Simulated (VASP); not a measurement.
A convergence study with VASP on SnTe (space group no. 225 when undisturbed): a few settings are varied, all else stays as given below, so the limit is that of these other settings. One atom is moved off its site, so that forces are finite.

```xyz
2
Lattice="0.0000 3.1442 3.1442 3.1442 0.0000 3.1442 3.1442 3.1442 0.0000" Properties=species:S:1:pos:R:3 pbc="T T T"
Sn     0.0000     0.0000     0.0500
Te     3.1442     3.1442     3.1442
```

Method: PBEsol GGA, VASP's PBE PAW potentials (set 64) (plane waves; VASP). The last row used: 300 eV cut-off, 7×7×7 Γ-centred mesh, Fermi-Dirac smearing of 0.020 eV, potentials Sn_d Te.

Unless said otherwise, spin-orbit coupling is left out, though it shifts the bands of the heavy elements here. Gaps are read on the run's mesh, which has no point at L, where SnTe has its band edges, so they are far above the true gap at this level. E is the energy extrapolated to zero smearing (the mean of the energies with and without the entropy term), not the free energy.

```json
[
 {"setting": "SIGMA = 1.0", "E (eV/atom)": "-4.0343", "pressure (GPa)": "2.45", "largest force (eV/Å)": "0.096", "gap on the mesh (eV)": "0.680", "irreducible k-points": "40"},
 {"setting": "SIGMA = 0.5", "E (eV/atom)": "-4.1255", "pressure (GPa)": "-0.13", "largest force (eV/Å)": "0.057", "gap on the mesh (eV)": "0.678", "irreducible k-points": "40"},
 {"setting": "SIGMA = 0.2", "E (eV/atom)": "(withheld)", "pressure (GPa)": "(withheld)", "largest force (eV/Å)": "(withheld)", "gap on the mesh (eV)": "0.677", "irreducible k-points": "40"},
 {"setting": "SIGMA = 0.1", "E (eV/atom)": "-4.1709", "pressure (GPa)": "-0.26", "largest force (eV/Å)": "0.011", "gap on the mesh (eV)": "0.677", "irreducible k-points": "40"},
 {"setting": "SIGMA = 0.02", "E (eV/atom)": "(withheld)", "pressure (GPa)": "-0.26", "largest force (eV/Å)": "(withheld)", "gap on the mesh (eV)": "0.677", "irreducible k-points": "40"}
]
```

Task: Fill in the missing entries.

Result: 
- SIGMA = 0.2, E (eV/atom): -4.1657
- SIGMA = 0.2, pressure (GPa): -0.32
- SIGMA = 0.2, largest force (eV/Å): 0.020
- SIGMA = 0.02, E (eV/atom): -4.1716
- SIGMA = 0.02, largest force (eV/Å): 0.009

VASP warned of too few bands at SIGMA = 1.0.

Left out are rungs that failed or repeat a setting and relaxations that didn't move; long series are thinned to 24 rows.

The structure is a typed SnTe crystal (space group no. 225). The cell was not relaxed at this level, it is distorted from the ideal structure.
